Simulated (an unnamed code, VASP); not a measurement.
# One calculation of LiCa2, two programs

Contents of POSCAR:

```
LiCa2
1.0
   -0.0491497700      4.5050858700      0.0143814200
    4.4668735100     -0.0491497700      0.0393810500
    2.1426871400      2.2038019100     -7.5828213000
Ca Li
4 2
Direct
    0.5069010000      0.9958690000      0.9878240000
    0.0021450000      0.5232620000      0.0192980000
    0.3422490000      0.2887040000      0.3671260000
    0.6240730000      0.5525750000      0.6891140000
    0.1617190000      0.1634360000      0.7336190000
    0.8641910000      0.8098820000      0.2659920000
```

INCAR.step1

```
PREC = Accurate ; ENCUT = 520
EDIFF = 1E-5 ; ISMEAR = -1
SIGMA = 0.1444 ; LREAL = F
LASPH = T ; NELM = 100
ALGO = Normal ; ISIF = 2
LWAVE = T ; LCHARG = F
NBANDS = 32 ; GGA = PE
```

Contents of INCAR.step2:

```
PREC = Accurate ; ENCUT = 520
EDIFF = 1E-6 ; ISMEAR = -1
SIGMA = 0.1444 ; LREAL = F
LASPH = T ; NELM = 100
ALGO = Normal ; ISIF = 2
LWAVE = F ; LCHARG = F
GGA = PE ; LHFCALC = T
AEXX = 0.25 ; PRECFOCK = Fast
HFRCUT = -1 ; NBANDS = 32
ISTART = 1
```

File KPOINTS:

```
Automatic mesh
0
Gamma
  3 3 1
```

Input for the unnamed code:

```yaml
crystal:
  lattice:
    - [-0.04914977, 4.50508587, 0.01438142]
    - [4.46687351, -0.04914977, 0.03938105]
    - [2.14268714, 2.20380191, -7.5828213]
  atoms:
    - { symbol: Ca, position: [0.506901, 0.995869, 0.987824] }
    - { symbol: Ca, position: [0.002145, 0.523262, 0.019298] }
    - { symbol: Ca, position: [0.342249, 0.288704, 0.367126] }
    - { symbol: Ca, position: [0.624073, 0.552575, 0.689114] }
    - { symbol: Li, position: [0.161719, 0.163436, 0.733619] }
    - { symbol: Li, position: [0.864191, 0.809882, 0.265992] }
kpoints:
  mp_grid: { grid: [3, 3, 1], shift: [0, 0, 0] }
magnetization:
  spin_polarized: false
scf:
  occupations: { method: fermi_dirac, width: 0.1444 }
hamiltonian:
  pseudopotentials: { kind: paw }
  xc: pbe0
basis:
  ecutwfc: 420
  fft_grid_basis: typed
output:
  forces: true
  stress: true
  eigenvalues: true
  bader: true
  populations: true
  elf: true
  write_potential: true
  volumetric_format: npy
  dos:
    e_range: [-12, 8]
    de: 0.05
    projected: { site_lists: { Ca: [Ca], Li: [Li] } }
    method: { smearing: { sigma: 0.1, scheme: gaussian } }
```

The cell was built by a generator and needn't be a form met in nature.

Alike in both runs: task single point; functional PBE0; k mesh 3 × 3 × 1; occupations fermi-dirac, width 0.1444 eV; no spin polarisation.

|  | VASP | unnamed code |
| --- | --- | --- |
| version | VASP 6.6.1 | unnamed code |
| potentials or method | VASP PAW PBE potentials, release 64 (Ca_sv, Li_sv) | PAW plane waves |
| plane-wave cutoff (eV) | 520 | 420 |
| valence electrons in the cell | 46 | 46 |

|  | VASP | unnamed code | unnamed code less VASP |
| --- | --- | --- | --- |
| rms of the force components (eV/Å) | 0.937 | 0.940 | +0.0027 |

Atom by atom the forces differ by 0.027 eV/Å (rms over components). The unnamed code warned: «filled_band_counts_differ_across_k_points».

Caveats: the k mesh is coarse (spacing up to 0.83 Å⁻¹), so the values aren't converged, least of all with exact exchange; the PAW data sets were made with another functional, which shifts forces and pressure a little (VASP).
